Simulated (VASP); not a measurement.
TiOs (space group Pm-3m): the measured cell of entry 1537945 of the Crystallography Open Database is

OsTi has the cubic space group Pm-3m (No. 221), the CsCl type structure, Pearson symbol cP2. Conventional cell: a = b = c = 3.080 Å, α = β = γ = 90.00°. Os on 1a is coordinated by 8 Ti at 2.667 Å and 6 Os at 3.080 Å. Ti on 1b is coordinated by 8 Os at 2.667 Å and 6 Ti at 3.080 Å. (Neighbours: up to the widest gap in distance over summed covalent radii, below 1.35, at either atom.)

Method: PBEsol GGA, VASP's PBE PAW potentials (set 64) (plane waves; VASP). Numerical set-up: 400 eV cut-off, 13×13×13 Γ-centred mesh, tetrahedra with Blöchl corrections, potentials Os Ti_sv.

The calculation is for a static lattice at zero pressure; the measurement, whose temperature isn't given here, holds thermal and zero-point expansion. The entry's conditions were not checked, so it may have been measured under pressure.

Question: How far does the relaxed conventional cell lie from the measured one?

Answer: 
```json
[
 {"": "a (Å)", "measured": "3.080", "computed": "3.060", "difference": "-0.7 %"},
 {"": "V (Å³/atom)", "measured": "14.61", "computed": "14.32", "difference": "-2.0 %"}
]
```

The structure comes from a measured TiOs entry (Pm-3m) of the Crystallography Open Database, whose conditions weren't checked. It was relaxed first. Symmetry was kept, so distortions that lower it aren't found.
